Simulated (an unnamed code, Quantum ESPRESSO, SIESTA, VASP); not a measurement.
## One structure in several programs: Ca2Ge (Fm-3m, 3 atoms in the cell)

Self-consistent single point.

```xyz
3
Lattice="0.0000 3.6649 3.6649 3.6649 0.0000 3.6649 3.6649 3.6649 0.0000" Properties=species:S:1:pos:R:3 pbc="T T T"
Ca     5.4973     5.4973     5.4973
Ca     1.8324     1.8324     1.8324
Ge     0.0000     0.0000     0.0000
```

Shared settings, as the unnamed code writes them: kpoints.mp_grid.grid = 4 4 4; magnetization.spin_orbit = true; scf.occupations.method = fixed. Potentials and cutoffs stand in the table.

```csv
code,model,pressure (GPa),gap on the mesh (eV),cutoff
SIESTA,"GGA PBEsol with spin-orbit coupling, numerical atomic orbitals DZP, PseudoDojo PBEsol fully relativistic norm-conserving potentials (rewritten from UPF to PSML)",–,0.314,grid 300 Ry
unnamed code,"PBEsol with spin-orbit coupling, default PAW files made with PBE",-2.86,0.565,default
Quantum ESPRESSO,"PBEsol, spin-orbit coupling, PseudoDojo fully relativistic norm-conserving (PBESOL) pseudopotentials",-2.86,0.565,80 Ry
VASP,"PBEsol, spin-orbit coupling, VASP's PBE PAW potentials (set 64)",–,0.563,300 eV
```

A dash marks a value that a program does not give, or that is left out as unsure.

Gaps are read on the mesh.

The spread over the programs that give each value: pressure within 0.00 GPa; gap on the mesh within 0.251 eV.

SIESTA uses small atom-centred bases, whose incompleteness enters pressures, forces and empty levels differently from a plane-wave cutoff. In the gap, SIESTA (by 0.251) lies more than 0.12 eV from the median of the plane-wave programs.

VASP's run is marked for a possible Pulay error in its stress at this cutoff; no cutoff test was made.

VASP ran the fixed occupations as a Gaussian smearing of 0.01 eV.

The starting cell comes from a database of computed structures (which also holds hypothetical and non-ambient phases and stackings), without a prior relaxation at this level. Its lattice was rescaled by a random factor within 2.5 % of one.

Left out of this page: Elk and FLEUR (not drawn, or without a comparable value).

Keys are those of the unnamed code.
